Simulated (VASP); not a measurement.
# BeCu3S4 (P-43m) in VASP: density of states with PBE

Aim: the density of states of BeCu3S4 with PBE.

Everything below comes from runs of VASP 6.6.1. Logs are shortened: lines on timing, memory, paths and dates and some standing lists are left out, and cuts for length are marked.

### 1 The crystal as given

Symmetry: P-43m, No. 215, cubic system. The conventional cell has a = 5.290 Å, b = 5.290 Å, c = 5.290 Å, α = 90.00°, β = 90.00°, γ = 90.00°. Be (site symmetry -43m) is surrounded by 4 S at 2.15 Å. Cu (site symmetry -42m) is surrounded by 4 S at 2.25 Å. S (site symmetry 3m) has 1 Be at 2.15 Å and 3 Cu at 2.25 Å as nearest neighbours.

The cell was built by a generator and needn't be a form met in nature.

### 2 Density of states, PBE

POSCAR reads:

```
BeCu3S4
1.0
    5.2902846000      0.0000000000      0.0000000000
    0.0000000000      5.2902846000      0.0000000000
    0.0000000000      0.0000000000      5.2902846000
Be Cu S
1 3 4
Direct
    0.0000000000      0.0000000000      0.0000000000
    0.5000000000      0.0000000000      0.0000000000
    0.0000000000      0.5000000000      0.0000000000
    0.0000000000      0.0000000000      0.5000000000
    0.2350000000      0.2350000000      0.2350000000
    0.2350000000      0.7650000000      0.7650000000
    0.7650000000      0.7650000000      0.2350000000
    0.7650000000      0.2350000000      0.7650000000
```

INCAR.step1 reads:

```
SYSTEM = BeCu3S4
ALGO = Fast
EDIFF = 1E-6
ENCUT = 520
GGA = PE
ISIF = 2
ISMEAR = -1
LASPH = .True.
LCHARG = .True.
LMAXMIX = 4
LREAL = .False.
LWAVE = .False.
NBANDS = 40
NELM = 100
PREC = Accurate
SIGMA = 0.1
```

KPOINTS.step1 reads:

```
k-points
0
Gamma
  7 7 7
  0 0 0
```

INCAR.step2 reads:

```
SYSTEM = BeCu3S4
ALGO = Fast
EDIFF = 1E-6
ENCUT = 520
GGA = PE
ICHARG = 11
ISIF = 2
ISMEAR = -5
LASPH = .True.
LCHARG = .False.
LMAXMIX = 4
LORBIT = 11
LREAL = .False.
LWAVE = .False.
NBANDS = 40
NEDOS = 2001
NELM = 100
PREC = Accurate
SIGMA = 0.1
```

KPOINTS.step2 reads:

```
k-points
0
Gamma
  11 11 11
  0 0 0
```

Potentials or basis: VASP PAW PBE potentials, release 64 (Be, Cu, S).

Launch:

```sh
$ cat potpaw_PBE.64/Be/POTCAR potpaw_PBE.64/Cu/POTCAR potpaw_PBE.64/S/POTCAR > POTCAR
$ cp INCAR.step1 INCAR
$ cp KPOINTS.step1 KPOINTS
$ mpirun -np 1 vasp_std > vasp.out
$ cp INCAR.step2 INCAR
$ cp KPOINTS.step2 KPOINTS
$ mpirun -np 1 vasp_std > vasp.out
```

OUTCAR:

```text
SYSTEM = BeCu3S4
   EDIFF = 1E-6
   ENCUT = 520
   GGA = PE
   ICHARG = 11
   ISIF = 2
   ISMEAR = -5
   LASPH = .True.
   LORBIT = 11
   LREAL = .False.
   NELM = 100
   PREC = Accurate

 ion  position               nearest neighbor table
   1  0.000  0.000  0.000-   5 2.15   6 2.15   7 2.15   8 2.15
   2  0.500  0.000  0.000-   5 2.25   6 2.25   7 2.25   8 2.25
   3  0.000  0.500  0.000-   5 2.25   6 2.25   7 2.25   8 2.25
   4  0.000  0.000  0.500-   5 2.25   6 2.25   7 2.25   8 2.25
   5  0.235  0.235  0.235-   1 2.15   2 2.25   3 2.25   4 2.25
   6  0.235  0.765  0.765-   1 2.15   2 2.25   3 2.25   4 2.25
   7  0.765  0.765  0.235-   1 2.15   2 2.25   3 2.25   4 2.25
   8  0.765  0.235  0.765-   1 2.15   2 2.25   3 2.25   4 2.25

  LATTYP: Found a simple cubic cell.
 ALAT       =     5.2902846000

  Lattice vectors:

 A1 = (   5.2902846000,   0.0000000000,   0.0000000000)
 A2 = (   0.0000000000,   5.2902846000,   0.0000000000)
 A3 = (   0.0000000000,   0.0000000000,   5.2902846000)

Analysis of symmetry for initial positions (statically):
=====================================================================
 Subroutine PRICEL returns:
 Original cell was already a primitive cell.

 Routine SETGRP: Setting up the symmetry group for a
 simple cubic supercell.

 Subroutine GETGRP returns: Found 24 space group operations
 (whereof 24 operations were pure point group operations)
 out of a pool of 48 trial point group operations.

The static configuration has the point symmetry T_d .

Analysis of symmetry for dynamics (positions and initial velocities):
=====================================================================
 Subroutine PRICEL returns:
 Original cell was already a primitive cell.

 Routine SETGRP: Setting up the symmetry group for a
 simple cubic supercell.

 Subroutine GETGRP returns: Found 24 space group operations
 (whereof 24 operations were pure point group operations)
 out of a pool of 48 trial point group operations.

The dynamic configuration has the point symmetry T_d .

 Subroutine INISYM returns: Found 24 space group operations
 (whereof 24 operations are pure point group operations),
 and found     1 'primitive' translations

----------------------------------------------------------------------------------------

                                     Primitive cell

  volume of cell :     148.0598

  direct lattice vectors                    reciprocal lattice vectors
     5.290284600  0.000000000  0.000000000     0.189025747  0.000000000  0.000000000
     0.000000000  5.290284600  0.000000000     0.000000000  0.189025747  0.000000000
     0.000000000  0.000000000  5.290284600     0.000000000  0.000000000  0.189025747

  length of vectors
     5.290284600  5.290284600  5.290284600     0.189025747  0.189025747  0.189025747

  position of ions in fractional coordinates (direct lattice)
     0.000000000  0.000000000  0.000000000
     0.500000000  0.000000000  0.000000000
     0.000000000  0.500000000  0.000000000
     0.000000000  0.000000000  0.500000000
     0.235000000  0.235000000  0.235000000
     0.235000000  0.765000000  0.765000000
     0.765000000  0.765000000  0.235000000
     0.765000000  0.235000000  0.765000000

  ion indices of the primitive-cell ions
   primitive index   ion index
                 1           1
                 2           2
                 3           3
                 4           4
                 5           5
                 6           6
                 7           7
                 8           8

----------------------------------------------------------------------------------------

 KPOINTS: k-points

Automatic generation of k-mesh.
 Grid dimensions read from file:
 generate k-points for:   11   11   11

 Generating k-lattice:

  Cartesian coordinates                     Fractional coordinates (reciprocal lattice)
     0.017184159  0.000000000  0.000000000     0.090909091  0.000000000  0.000000000
     0.000000000  0.017184159  0.000000000     0.000000000  0.090909091  0.000000000
     0.000000000  0.000000000  0.017184159     0.000000000  0.000000000  0.090909091

  Length of vectors
     0.017184159  0.017184159  0.017184159

  Shift w.r.t. Gamma in fractional coordinates (k-lattice)
     0.000000000  0.000000000  0.000000000

 TETIRR: Found    651 inequivalent tetrahedra from     7986

 Subroutine IBZKPT returns following result:
 ===========================================

 Found     56 irreducible k-points:

 Following reciprocal coordinates:
            Coordinates               Weight
  0.000000  0.000000  0.000000      1.000000
  0.090909  0.000000  0.000000      6.000000
  0.181818  0.000000  0.000000      6.000000
  0.272727  0.000000  0.000000      6.000000
  0.363636  0.000000  0.000000      6.000000
  0.454545  0.000000  0.000000      6.000000
[... 16 lines left out ...]
  0.181818  0.090909  0.090909     24.000000
  0.272727  0.090909  0.090909     24.000000
 [... further k-points ...]
   k-points           NKPTS =     56   k-points in BZ     NKDIM =     56   number of bands    NBANDS=     40
   number of dos      NEDOS =   2001   number of ions     NIONS =      8
   total plane-waves  NPLWV =  64000
   dimension x,y,z NGX =    40 NGY =   40 NGZ =   40
   dimension x,y,z NGXF=    80 NGYF=   80 NGZF=   80
   ions per type =               1   3   4
   NGX,Y,Z   is equivalent  to a cutoff of  12.57, 12.57, 12.57 a.u.
   NGXF,Y,Z  is equivalent  to a cutoff of  25.14, 25.14, 25.14 a.u.
 SYSTEM =  BeCu3S4
   PREC   = accura    normal or accurate (medium, high low for compatibility)
   ISTART =      0    job   : 0-new  1-cont  2-samecut
   ICHARG =     11    charge: 1-file 2-atom 10-const
   ISPIN  =      1    spin polarized calculation?
   LNONCOLLINEAR =      F non collinear calculations
   LSORBIT =      F    spin-orbit coupling
   LASPH  =      T    aspherical Exc in radial PAW
   ENCUT  =  520.0 eV  38.22 Ry    6.18 a.u.   9.84  9.84  9.84*2*pi/ulx,y,z
   NELM   =    100;   NELMIN=  2; NELMDL=  0     # of ELM steps
   EDIFF  = 0.1E-05   stopping-criterion for ELM
   LREAL  =      F    real-space projection
   EDIFFG = 0.1E-04   stopping-criterion for IOM
   NSW    =      0    number of steps for IOM
   IBRION =     -1    ionic relax: 0-MD 1-quasi-New 2-CG
   NFREE  =      0    steps in history (QN), initial steepest desc. (CG)
   ISIF   =      2    stress and relaxation
   ISYM   =      2    0-nonsym 1-usesym 2-fastsym
   POTIM  = 0.5000    time-step for ionic-motion
   TEBEG  =    0.0;   TEEND  =   0.0 temperature during run
   PSTRESS=    0.0 pullay stress
   NELECT =      59.0000    total number of electrons
   NUPDOWN=      -1.0000    fix difference up-down
   EMIN   =  10.00;   EMAX   =-10.00  energy-range for DOS
   EFERMI =   0.00;   METHOD = LEGACY
   ISMEAR =    -5;   SIGMA  =   0.10  broadening in eV -4-tet -1-fermi 0-gaus
   EFERMI_NEDOS =   21; number of points for ismear=-14 and -15
   IALGO  =     68    algorithm
   IMIX   =      4    mixing-type and parameters
     AMIX     =   0.40;   BMIX     =  1.00
     AMIX_MAG =   1.60;   BMIX_MAG =  1.00
  volume/ion in A,a.u.               =      18.51       124.89
  Fermi-wavevector in a.u.,A,eV,Ry     =   1.204702  2.276558 19.746244  1.451308
  Thomas-Fermi vector in A             =   2.340420
   LORBIT       =     11    0 simple, 1 ext, 2 COOP (PROOUT), +10 PAW based schemes
   GGA     = PE    functional components
   LHFCALC =     F    Hartree Fock is set to
   AEXX    =    0.0000 exact exchange contribution
   IVDW    =     0    specifies the selected vdW correction
   LEPSILON=     F    determine dielectric tensor
   LRPA    =     F    only Hartree local field effects (RPA)
 non-spin polarized calculation
 RMM-DIIS sequential band-by-band and
 Fermi weights with tetrahedron method with Bloechl corrections
  energy-cutoff  :      520.00
  volume of cell :      148.06
 maximum number of plane-waves:      4000
 NGX is ok and might be reduce to    40

 number of electron      59.0000108 magnetization

 Free energy of the ion-electron system (eV)
  ---------------------------------------------------
  ext. energy  EPLUGINS =         0.00000000
  ---------------------------------------------------
  free energy    TOTEN  =       -33.58058880 eV

  energy without entropy =      -33.58058880  energy(sigma->0) =      -33.58058880

 E-fermi :   3.5165     XC(G=0):  -9.4196

 val. band max:        3.5365530764   @ k =   0.1818   0.0909   0.0909
 cond. band min:       3.5255485188   @ k =   0.4545   0.0000   0.0000
 fundamental gap:     -0.0110045576
 Fermi energy:         3.5164672250

 k-point     1 :       0.0000    0.0000    0.0000
  band No.  band energies     occupation
      1     -10.3952      2.00000
      2      -8.9172      2.00000
      3      -8.9172      2.00000
      4      -8.9172      2.00000
      5      -2.1818      2.00000
      6      -1.9350      2.00000
[... 32 lines left out ...]
     39      10.3489      0.00000
     40      10.3489      0.00000

 k-point     2 :       0.0909    0.0000    0.0000
  band No.  band energies     occupation
      1     -10.3755      2.00000
      2      -8.9481      2.00000
      3      -8.9164      2.00000
      4      -8.9164      2.00000
      5      -2.1545      2.00000
      6      -1.9154      2.00000
[... 935 lines left out ...]
     39      10.2928      0.00000
     40      10.5736      0.00000

 k-point    24 :       0.2727    0.0909    0.0909
  band No.  band energies     occupation
      1     -10.1944      2.00000
      2      -9.1525      2.00000
      3      -8.9431      2.00000
      4      -8.9380      2.00000
      5      -1.9260      2.00000
      6      -1.7600      2.00000
[... 32 lines left out ...]
     39      10.1494      0.00000
     40      10.7740      0.00000

 [... further k-points ...]

------------------------ aborting loop because EDIFF is reached ----------------------------------------

  FORCE on cell =-STRESS in cart. coord.  units (eV):
  Direction    XX          YY          ZZ          XY          YZ          ZX
  --------------------------------------------------------------------------------------
  -------------------------------------------------------------------------------------
  Total        2.1106442      2.1106442      2.1106442      0.0000000      0.0000000     -0.0000000
  in kB       22.8396007     22.8396007     22.8396007      0.0000000      0.0000000     -0.0000000
  external PRESSURE =      22.8396007 kB  Pullay stress =       0.0000000 kB

 VOLUME and BASIS-vectors are now :
 -----------------------------------------------------------------------------
  energy-cutoff  :      520.00
  volume of cell :      148.06
      direct lattice vectors                 reciprocal lattice vectors
     5.290284600  0.000000000  0.000000000     0.189025747  0.000000000  0.000000000
     0.000000000  5.290284600  0.000000000     0.000000000  0.189025747  0.000000000
     0.000000000  0.000000000  5.290284600     0.000000000  0.000000000  0.189025747

 POSITION                                       TOTAL-FORCE (eV/Angst)
 -----------------------------------------------------------------------------------
      0.00000      0.00000      0.00000         0.000000      0.000000     -0.000000
      2.64514      0.00000      0.00000         0.000000      0.000000     -0.000000
      0.00000      2.64514      0.00000         0.000000      0.000000      0.000000
      0.00000      0.00000      2.64514         0.000000      0.000000     -0.000000
      1.24322      1.24322      1.24322         0.101456      0.101456      0.101456
      1.24322      4.04707      4.04707         0.101456     -0.101456     -0.101456
      4.04707      4.04707      1.24322        -0.101456     -0.101456      0.101456
      4.04707      1.24322      4.04707        -0.101456      0.101456     -0.101456
 -----------------------------------------------------------------------------------
    total drift:                                0.000000      0.000000      0.000000

  FREE ENERGIE OF THE ION-ELECTRON SYSTEM (eV)
  ---------------------------------------------------
  free  energy   TOTEN  =       -33.5805888040 eV

  energy  without entropy=      -33.5805888040  energy(sigma->0) =      -33.58058880

 total charge

# of ion       s       p       d       tot
------------------------------------------
    1        0.368   0.628   0.000   0.996
    2        0.426   0.446   9.148  10.021
    3        0.426   0.446   9.148  10.021
    4        0.426   0.446   9.148  10.021
    5        1.341   2.359   0.000   3.700
    6        1.341   2.359   0.000   3.700
    7        1.341   2.359   0.000   3.700
    8        1.341   2.359   0.000   3.700
--------------------------------------------------
tot          7.011  11.401  27.444  45.857
```

Wall time 5.6 min (1 thread of Intel Xeon Platinum 8559C (Emerald Rapids), shared host); peak memory 0.41 GiB.

What came out:

| Property | Result |
| --- | --- |
| Valence electrons inside the program's atomic spheres | Be 1.00; Cu 10.02; S 3.70 |

States per cell in windows of 0.5 eV (zero at the Fermi level; states under -8 eV left out):
| from (eV) | total | Cu4_d | Cu2_d | Cu3_d | S5_p | S6_p | S7_p |
| --- | --- | --- | --- | --- | --- | --- | --- |
| -8.0 | 0.00 | 0.00 | 0.00 | 0.00 | 0.00 | 0.00 | 0.00 |
| -7.5 | 0.00 | 0.00 | 0.00 | 0.00 | 0.00 | 0.00 | 0.00 |
| -7.0 | 0.00 | 0.00 | 0.00 | 0.00 | 0.00 | 0.00 | 0.00 |
| -6.5 | 0.00 | 0.00 | 0.00 | 0.00 | 0.00 | 0.00 | 0.00 |
| -6.0 | 0.30 | 0.01 | 0.01 | 0.01 | 0.02 | 0.02 | 0.02 |
| -5.5 | 5.94 | 0.27 | 0.27 | 0.27 | 0.41 | 0.41 | 0.41 |
| -5.0 | 1.61 | 0.13 | 0.13 | 0.13 | 0.11 | 0.11 | 0.11 |
| -4.5 | 7.37 | 1.15 | 1.15 | 1.15 | 0.45 | 0.45 | 0.45 |
| -4.0 | 6.34 | 1.12 | 1.12 | 1.12 | 0.34 | 0.34 | 0.34 |
| -3.5 | 2.43 | 0.36 | 0.36 | 0.36 | 0.13 | 0.13 | 0.13 |
| -3.0 | 9.94 | 3.00 | 3.00 | 3.00 | 0.03 | 0.03 | 0.03 |
| -2.5 | 5.07 | 1.34 | 1.34 | 1.34 | 0.07 | 0.07 | 0.07 |
| -2.0 | 2.53 | 0.57 | 0.57 | 0.57 | 0.07 | 0.07 | 0.07 |
| -1.5 | 4.99 | 0.77 | 0.77 | 0.77 | 0.28 | 0.28 | 0.28 |
| -1.0 | 3.00 | 0.41 | 0.41 | 0.41 | 0.21 | 0.21 | 0.21 |
| -0.5 | 2.13 | 0.28 | 0.28 | 0.28 | 0.17 | 0.17 | 0.17 |
| 0.0 | 2.64 | 0.32 | 0.32 | 0.32 | 0.24 | 0.24 | 0.24 |
| 0.5 | 0.23 | 0.03 | 0.03 | 0.03 | 0.02 | 0.02 | 0.02 |
| 1.0 | 0.00 | 0.00 | 0.00 | 0.00 | 0.00 | 0.00 | 0.00 |
| 1.5 | 0.00 | 0.00 | 0.00 | 0.00 | 0.00 | 0.00 | 0.00 |
| 2.0 | 0.00 | 0.00 | 0.00 | 0.00 | 0.00 | 0.00 | 0.00 |
| 2.5 | 0.00 | 0.00 | 0.00 | 0.00 | 0.00 | 0.00 | 0.00 |
| 3.0 | 0.00 | 0.00 | 0.00 | 0.00 | 0.00 | 0.00 | 0.00 |
| 3.5 | 0.07 | 0.00 | 0.00 | 0.00 | 0.00 | 0.00 | 0.00 |
| 4.0 | 0.62 | 0.02 | 0.02 | 0.02 | 0.01 | 0.01 | 0.01 |
| 4.5 | 2.24 | 0.04 | 0.04 | 0.04 | 0.03 | 0.03 | 0.03 |
| 5.0 | 2.93 | 0.05 | 0.05 | 0.05 | 0.05 | 0.05 | 0.05 |
| 5.5 | 2.54 | 0.04 | 0.04 | 0.04 | 0.06 | 0.06 | 0.06 |
| 6.0 | 3.07 | 0.04 | 0.04 | 0.04 | 0.09 | 0.09 | 0.09 |
| 6.5 | 2.81 | 0.03 | 0.03 | 0.03 | 0.09 | 0.09 | 0.09 |
| 7.0 | 2.91 | 0.03 | 0.03 | 0.03 | 0.08 | 0.08 | 0.08 |
| 7.5 | 0.59 | 0.01 | 0.01 | 0.01 | 0.01 | 0.01 | 0.01 |

Caveat: the run has no spin polarisation; tetrahedron occupations give inexact forces and stress in metals.
